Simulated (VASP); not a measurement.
Level of theory: PBE GGA, VASP's PBE PAW potentials (set 64) (plane waves; VASP).

A VASP calculation is set up with these files.

File KPOINTS:
```
Automatic
0
G
6 6 1
```

POSCAR:
```
Re16O
1
    5.5447392891     0.0000000000     0.0000000000
    2.7723696446     4.8018848518     0.0000000000
    0.0000000000     0.0000000000    20.8103891829
Re O
16 1
Direct
  0.8333159965   0.3333670070   0.3429136858
  0.3333330000   0.3333330000   0.3422329505
  0.8333159965   0.8333159965   0.3429136858
  0.3333670070   0.8333159965   0.3429136858
  0.0000000000   0.0000000000   0.4423444366
  0.4998951913   0.0002096173   0.4439832547
  0.0002096173   0.4998951913   0.4439832547
  0.4998951913   0.4998951913   0.4439832547
  0.8364539007   0.3270911986   0.5559181964
  0.3333330000   0.3333330000   0.5533529616
  0.8364539007   0.8364539007   0.5559181964
  0.3270911986   0.8364539007   0.5559181964
  0.0000000000   0.0000000000   0.6791692549
  0.5026589968   0.9946820064   0.6533493999
  0.9946820064   0.5026589968   0.6533493999
  0.5026589968   0.5026589968   0.6533493999
  0.0000000000   0.0000000000   0.7609607861
```

### INCAR
```
# general
SYSTEM  = Re16O
PREC    = Normal
ENCUT   = 400
LREAL   = .False.   # projection in real space or not
LASPH   = .True.

# electronic loop
EDIFF   = 1E-6   # SCF stop (eV)
NELM    = 100   # most electronic steps
NELMIN  = 4
ALGO    = Normal   # blocked Davidson
LMAXMIX = 6

# smearing
ISMEAR  = 1
SIGMA   = 0.1

# functional
GGA     = PE   # PBE

# output
LWAVE   = .False.
LCHARG  = .False.
LORBIT  = 11   # lm-projected
LVHAR   = .True.

# other
LDIPOL  = .True.
IDIPOL  = 3
DIPOL   = 0.5 0.5 0.5
```

POTCAR, in this order: Re O (PBE.64 set). Program: vasp_std. Read from the step before: WAVECAR.

What VASP printed:

File OSZICAR:
```
       N       E                     dE             d eps       ncg     rms          rms(c)
DAV:   1    -0.197758229347E+03   -0.19776E+03   -0.54686E-03  1936   0.873E-01    0.168E-01
DAV:   2    -0.197783577189E+03   -0.25348E-01   -0.13327E-01  1920   0.485E+00    0.736E-01
DAV:   3    -0.197757926241E+03    0.25651E-01   -0.13247E-01  1960   0.486E+00    0.239E-01
DAV:   4    -0.197756534856E+03    0.13914E-02   -0.17965E-02  1928   0.129E+00    0.866E-02
DAV:   5    -0.197756873431E+03   -0.33858E-03   -0.37039E-03  1944   0.363E-01    0.346E-02
DAV:   6    -0.197756922682E+03   -0.49251E-04   -0.63097E-04  1944   0.125E-01    0.281E-02
DAV:   7    -0.197756934270E+03   -0.11588E-04   -0.14277E-04  1456   0.498E-02    0.254E-02
DAV:   8    -0.197756935304E+03   -0.10344E-05   -0.32114E-05  1048   0.358E-02    0.278E-02
DAV:   9    -0.197756935855E+03   -0.55058E-06   -0.10590E-05   960   0.277E-02    0.209E-02
DAV:  10    -0.197756937273E+03   -0.14180E-05   -0.93337E-06   960   0.276E-02    0.265E-02
DAV:  11    -0.197756938758E+03   -0.14854E-05   -0.70124E-06   848   0.600E-02    0.254E-02
DAV:  12    -0.197756947713E+03   -0.89544E-05   -0.30835E-05  1320   0.397E-02    0.283E-02
DAV:  13    -0.197756945966E+03    0.17467E-05   -0.75389E-06   920   0.491E-02    0.269E-02
DAV:  14    -0.197756944333E+03    0.16332E-05   -0.21529E-06   816   0.182E-02    0.177E-02
DAV:  15    -0.197756943779E+03    0.55393E-06   -0.12574E-06   784   0.175E-02
   1 F= -.19775694E+03 E0= -.19775829E+03  d E =0.403610E-02
```

File OUTCAR:
```
------------------------ aborting loop because EDIFF is reached ----------------------------------------
  FORCE on cell =-STRESS in cart. coord.  units (eV):
  Direction    XX          YY          ZZ          XY          YZ          ZX
  --------------------------------------------------------------------------------------
  Total      -10.1783798    -10.1783788      5.0212316     -0.0000000      0.0000000      0.0000000
  in kB      -29.4317550    -29.4317522     14.5193695     -0.0000000      0.0000000      0.0000000
  external PRESSURE =     -14.7813792 kB  Pullay stress =       0.0000000 kB
  volume of cell :      554.08
      direct lattice vectors                 reciprocal lattice vectors
     5.544739289  0.000000000  0.000000000     0.180351131 -0.104125779  0.000000000
     2.772369645  4.801884852  0.000000000     0.000000000  0.208251558  0.000000000
     0.000000000  0.000000000 20.810389183     0.000000000  0.000000000  0.048052922
 POSITION                                       TOTAL-FORCE (eV/Angst)
 -----------------------------------------------------------------------------------
      5.54474      1.60079      7.13617         0.000000      0.041766     -0.072380
      2.77237      1.60063      7.12200         0.000000      0.000000      0.031694
      6.93078      4.00149      7.13617        -0.036170     -0.020883     -0.072380
      4.15869      4.00149      7.13617         0.036170     -0.020883     -0.072380
      0.00000      0.00000      9.20536         0.000000      0.000000     -0.085273
      2.77237      0.00101      9.23946        -0.000000     -0.035182      0.033113
      1.38706      2.40044      9.23946        -0.030468      0.017591      0.033113
      4.15768      2.40044      9.23946         0.030468      0.017591      0.033113
      5.54474      1.57065     11.56887         0.000000      0.052839     -0.312668
      2.77237      1.60063     11.51549         0.000000      0.000000     -0.006856
      6.95688      4.01656     11.56887        -0.045760     -0.026419     -0.312668
      4.13259      4.01656     11.56887         0.045760     -0.026419     -0.312668
      0.00000      0.00000     14.13378         0.000000      0.000000     -0.765533
      5.54474      4.77635     13.59646         0.000000      0.340372      0.158389
      6.90881      2.41371     13.59646         0.294771     -0.170186      0.158389
      4.18067      2.41371     13.59646        -0.294771     -0.170186      0.158389
      0.00000      0.00000     15.83589         0.000000     -0.000000      1.406603
 -----------------------------------------------------------------------------------
    total drift:                                0.000775      0.000448      0.002774
  FREE ENERGIE OF THE ION-ELECTRON SYSTEM (eV)
  ---------------------------------------------------
  free  energy   TOTEN  =      -197.7569437791 eV

  energy  without entropy=     -197.7609798758  energy(sigma->0) =     -197.75828914

 total charge

# of ion       s       p       d       tot
------------------------------------------
    1        0.632   0.533   4.812   5.977
    2        0.627   0.530   4.791   5.948
    3        0.632   0.533   4.812   5.977
    4        0.632   0.533   4.812   5.977
    5        0.626   0.688   4.855   6.169
    6        0.621   0.683   4.855   6.160
    7        0.621   0.683   4.855   6.160
    8        0.621   0.683   4.855   6.160
    9        0.621   0.668   4.818   6.107
   10        0.632   0.705   4.832   6.168
   11        0.621   0.668   4.818   6.107
   12        0.621   0.668   4.818   6.107
   13        0.673   0.716   4.808   6.198
   14        0.633   0.526   4.859   6.018
   15        0.633   0.526   4.859   6.018
   16        0.633   0.526   4.859   6.018
   17        1.630   3.332   0.000   4.962
--------------------------------------------------
tot         11.709  13.201  77.321 102.231
```
(Selected blocks of OUTCAR.)

### OUTCAR
```
 val. band max:        0.6218018309   @ k =   0.3333  -0.0000   0.0000

 cond. band min:       0.6495063818   @ k =   0.1667   0.0000   0.0000


 Fermi energy:         0.6271190707

 k-point     1 :       0.0000    0.0000    0.0000
  band No.  band energies     occupation
      1     -18.2756      2.00000
      2      -8.7426      2.00000
      3      -7.4331      2.00000
      4      -6.1239      2.00000
      5      -5.9411      2.00000
      6      -5.7629      2.00000
      7      -5.6677      2.00000
      8      -5.6677      2.00000
      9      -5.5308      2.00000
     10      -5.4895      2.00000
     11      -5.4895      2.00000
     12      -5.3021      2.00000
     13      -5.2290      2.00000
     14      -5.2290      2.00000
     15      -4.8478      2.00000
     16      -4.7006      2.00000
     17      -4.7006      2.00000
     18      -4.6131      2.00000
     19      -4.5664      2.00000
     20      -4.5662      2.00000
     21      -3.9702      2.00000
     22      -3.8401      2.00000
     23      -3.8401      2.00000
     24      -3.4825      2.00000
     25      -3.4577      2.00000
     26      -3.4576      2.00000
     27      -2.6733      2.00000
     28      -2.5880      2.00000
     29      -2.5879      2.00000
     30      -1.7965      2.00000
     31      -1.3251      2.00000
     32      -1.3029      2.00000
     33      -1.3028      2.00000
     34      -1.2923      2.00000
     35      -1.2922      2.00000
     36      -1.2014      2.00000
     37      -1.1441      2.00000
     38      -1.1441      2.00000
     39      -0.9461      2.00000
     40      -0.8816      2.00000
     41      -0.8816      2.00000
     42      -0.6832      2.00000
     43      -0.6832      2.00000
     44      -0.5712      2.00000
     45      -0.4870      2.00000
     46      -0.4870      2.00000
     47      -0.1836      2.00000
     48      -0.1836      2.00000
     49      -0.1612      2.00000
     50      -0.1295      2.00000
     51       0.0100      2.00000
...
```

The run did not end as a converged relaxation.  At this cut-off the stress carries a Pulay error, which pulls relaxed volumes low. Unless said otherwise, spin-orbit coupling is left out, though it shifts the bands of the heavy elements here.

The cell is a thin slab with vacuum, built from Re (hcp): (001) face, O adsorbed.
